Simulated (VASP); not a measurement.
Ag2O (cuprite) is relaxed at rising pressure, each step from the one before. Symmetry mostly holds the structure type, and other phases were not tried. The mesh and the smearing both change between 0 and 5 GPa, which can leave a small step in the series.

Here is the system:

```yaml
crystal:
  lattice:
    - [4.70096, 0.00000, 0.00000]
    - [0.00000, 4.70096, 0.00000]
    - [0.00000, 0.00000, 4.70096]
  atoms:
    - { symbol: Ag, position: [0.75000, 0.25000, 0.75000] }
    - { symbol: Ag, position: [0.25000, 0.75000, 0.75000] }
    - { symbol: Ag, position: [0.75000, 0.75000, 0.25000] }
    - { symbol: Ag, position: [0.25000, 0.25000, 0.25000] }
    - { symbol: O, position: [0.00000, 0.00000, 0.00000] }
    - { symbol: O, position: [0.50000, 0.50000, 0.50000] }
```

The numbers are results of PBEsol GGA, VASP's PBE PAW potentials (set 64) (plane waves; VASP 6.6.1), not measurements. Settings: 620 eV cut-off, Γ-centred meshes as listed, first-order Methfessel-Paxton smearing of 0.10 eV at 0 GPa and Gaussian smearing of 0.05 eV from 5 GPa on, potentials Ag O.

| P (GPa) | V (Å³/atom) | H − H(0) (eV/atom) | space group | gap on the mesh (eV) | k-mesh |
|---|---|---|---|---|---|
| 0 | 17.31 | 0.000 | Pn-3m | 0.00 | 7×7×7 |
| 5 | 16.49 | 0.528 | Pn-3m | 0.09 | 5×5×5 |
| 10 | 15.85 | 1.033 | Pn-3m | 0.18 | 5×5×5 |
| 20 | 14.88 | 1.991 | Pn-3m | 0.33 | 5×5×5 |
| 30 | 14.17 | 2.898 | Pn-3m | 0.46 | 5×5×5 |
| 45 | 13.36 | 4.185 | Pn-3m | 0.63 | 5×5×5 |

Pressures at which the relaxation failed are left out.
